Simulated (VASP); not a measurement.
Computed with PBEsol GGA, VASP's PBE PAW potentials (set 64) (plane waves; VASP).

A VASP calculation is set up with these files.

### KPOINTS
```
Automatic mesh
0
Gamma
11 11 6
0 0 0
```

### INCAR
```
SYSTEM = BN
PREC = Accurate
ENCUT = 520
EDIFF = 1E-7
NELM = 100
ALGO = Normal
LREAL = .FALSE.
LASPH = .TRUE.
ISMEAR = 0
SIGMA = 0.01
GGA = PS
LWAVE = .FALSE.
LCHARG = .FALSE.
LCALCPOL = .TRUE.
DIPOL = 0.123 0.137 0.151
ISIF = 2
```

File POSCAR:
```
BN
1
    2.5425746344     0.0000000000     0.0000000000
   -1.2712873172     2.2019343036     0.0000000000
    0.0000000000     0.0000000000     4.2054549576
B N
2 2
Direct
  0.6666670000   0.3333330000   1.0186021262
  0.3333330000   0.6666670000   0.5186021262
  0.6666670000   0.3333330000   0.6063978738
  0.3333330000   0.6666670000   0.1063978738
```

POTCAR, in this order: B N (PBE.64 set). Program: vasp_std.

The run wrote:

**OSZICAR**
```
       N       E                     dE             d eps       ncg     rms          rms(c)
DAV:   1     0.485394923324E+02    0.48539E+02   -0.87593E+03  1536   0.130E+03
DAV:   2    -0.356155063988E+02   -0.84155E+02   -0.78728E+02  2136   0.274E+02
DAV:   3    -0.382240431990E+02   -0.26085E+01   -0.25972E+01  2020   0.494E+01
DAV:   4    -0.382388782281E+02   -0.14835E-01   -0.14825E-01  1880   0.382E+00
DAV:   5    -0.382390488354E+02   -0.17061E-03   -0.17057E-03  1944   0.372E-01    0.966E+00
DAV:   6    -0.363880441385E+02    0.18510E+01   -0.46878E+00  1872   0.180E+01    0.467E+00
DAV:   7    -0.362149810967E+02    0.17306E+00   -0.24555E-01  1816   0.478E+00    0.273E+00
DAV:   8    -0.361720418957E+02    0.42939E-01   -0.71914E-02  1744   0.243E+00    0.220E-01
DAV:   9    -0.361712198469E+02    0.82205E-03   -0.25860E-03  1900   0.530E-01    0.120E-01
DAV:  10    -0.361712915063E+02   -0.71659E-04   -0.22397E-04  1852   0.152E-01    0.226E-02
DAV:  11    -0.361712915897E+02   -0.83433E-07   -0.31518E-05  1916   0.512E-02    0.121E-02
DAV:  12    -0.361712927954E+02   -0.12057E-05   -0.30909E-06  1900   0.182E-02    0.205E-03
DAV:  13    -0.361712928628E+02   -0.67372E-07   -0.13941E-07  1292   0.407E-03
   1 F= -.36171293E+02 E0= -.36171293E+02  d E =-.221093E-57
```

File OUTCAR:
```
------------------------ aborting loop because EDIFF is reached ----------------------------------------
  FORCE on cell =-STRESS in cart. coord.  units (eV):
  Direction    XX          YY          ZZ          XY          YZ          ZX
  --------------------------------------------------------------------------------------
  Total        0.6850390      0.6850391      1.7593585      0.0000000      0.0000000      0.0000000
  in kB       46.6159820     46.6159853    119.7219756      0.0000000      0.0000000      0.0000000
  external PRESSURE =      70.9846476 kB  Pullay stress =       0.0000000 kB
  volume of cell :       23.54
      direct lattice vectors                 reciprocal lattice vectors
     2.542574634  0.000000000  0.000000000     0.393302122  0.227073078  0.000000000
    -1.271287317  2.201934304  0.000000000     0.000000000  0.454146156  0.000000000
     0.000000000  0.000000000  4.205454958     0.000000000  0.000000000  0.237786401
 POSITION                                       TOTAL-FORCE (eV/Angst)
 -----------------------------------------------------------------------------------
      1.27129      0.73398      0.07823        -0.000000     -0.000000     -2.418099
     -0.00000      1.46796      2.18096         0.000000      0.000000     -2.418099
      1.27129      0.73398      2.55018         0.000000     -0.000000      2.418099
     -0.00000      1.46796      0.44745        -0.000000      0.000000      2.418099
 -----------------------------------------------------------------------------------
    total drift:                                0.000063     -0.000037     -0.000143
  FREE ENERGIE OF THE ION-ELECTRON SYSTEM (eV)
  ---------------------------------------------------
  free  energy   TOTEN  =       -36.1712928628 eV

  energy  without entropy=      -36.1712928628  energy(sigma->0) =      -36.17129286

            Ionic dipole moment: p[ion]=(    -2.21713    -4.82664    11.60534 ) |e| Angst

 Total electronic dipole moment: p[elc]=(     0.00000    -0.00000     1.00620 ) |e| Angst
```
(Selected blocks of OUTCAR.)

The structure comes from a computed database's BN entry (P6_3mc); how it stands against other phases isn't given here. It was relaxed first.
